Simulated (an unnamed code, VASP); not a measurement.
One calculation of Sr2AlO, two programs

```
Sr Al O
1.0
     3.52871    0.00000    0.00000
    -1.76436    3.05595    0.00000
     0.00000    0.00000    8.60101
Sr Al O
2 1 1
Direct
  0.00000 0.00000 0.71835
  0.00000 0.00000 0.28165
  0.00000 0.00000 0.00000
  0.00000 0.00000 0.50000
```

Alike in both runs: task relaxation of cell and atoms; functional PBE; k mesh 6 × 6 × 2; occupations gaussian, width 0.1 eV; no spin polarisation.

```csv
,VASP,unnamed code
version,VASP 6.6.1,unnamed code
potentials or method,"VASP PAW PBE potentials, release 64 (Sr_sv, Al, O)","scalar-relativistic, plane waves, PAW"
plane-wave cutoff (eV),600,420
valence electrons in the cell,29,29
```

|  | VASP | unnamed code | unnamed code less VASP |
| --- | --- | --- | --- |
| gap on the k mesh at the Fermi level, each at its own relaxed structure (eV) | none | none | - |
| relaxed volume (Å³/atom) | 40.16 | 40.93 | +0.764 |
| relaxed cell length with the largest relative difference (Å) | 4.142 | 4.178 | +0.0356 |
| energy change over the relaxation (meV/atom) | -1090 | -1068 | +21.5 |

A gap of «none» marks a metal or a gap that the smearing closes.

Caveats: the k mesh is coarse (spacing up to 0.37 Å⁻¹), so the values aren't converged; the volume moved by over 15 % (VASP); an odd number of electrons without spin polarisation forces a metal; a magnetic or distorted state may lie lower.

Run times:

|  | VASP | unnamed code |
| --- | --- | --- |
| wall time | not given | 31 s |
| run on | 1 core | 1 thread |
| processor | Intel Xeon Platinum 8488C (Sapphire Rapids) | Arm Neoverse V1 |
| launch command | `mpirun -np 1 vasp_std > vasp.out` | `dft run input.yaml --threads 1 --pin off --max-ram 2560MiB --backend cpu --events-out ev --progress --plain --runs-dir out` |

Each run was timed once on a host shared with other jobs, which can slow it. The unnamed code's time covers its whole relaxation, of 13 steps. The unnamed code was a development build.
